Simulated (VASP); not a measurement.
A convergence study with VASP on CdS (wurtzite): one setting is varied, all else stays as given below, so the limit is that of these other settings.

```yaml
crystal:
  lattice:
    - [2.07000, -3.58534, 0.00000]
    - [2.07000, 3.58534, 0.00000]
    - [0.00000, 0.00000, 6.72000]
  atoms:
    - { symbol: Cd, position: [0.66667, 0.33333, 0.50000] }
    - { symbol: Cd, position: [0.33333, 0.66667, 0.00000] }
    - { symbol: S, position: [0.66667, 0.33333, 0.87700] }
    - { symbol: S, position: [0.33333, 0.66667, 0.37700] }
```

Level of theory: PBEsol GGA, VASP's PBE PAW potentials (set 64) (plane waves; VASP). The tightest run used: 550 eV cut-off, 15×15×9 Γ-centred mesh, Gaussian smearing of 0.050 eV, potentials Cd S.

| setting | E (eV/atom) | pressure (GPa) | irreducible k-points |
|---|---|---|---|
| 1×1×1 mesh | -0.5637 | 19.03 | 1 |
| 2×2×1 mesh | -3.2077 | 0.62 | 2 |
| 3×3×2 mesh | -3.3653 | 0.17 | 6 |
| 4×4×2 mesh | -3.3987 | -0.12 | 8 |

These are the cheaper rows. Estimate the results at 15×15×9 mesh, and how far the last row shown lies from them.

```csv
quantity,tightest run,last row shown is off by
E (eV/atom),-3.4084,0.0098
pressure (GPa),-0.16,0.04
```

The compound is CdS in the wurtzite structure. The cell was not relaxed at this level.
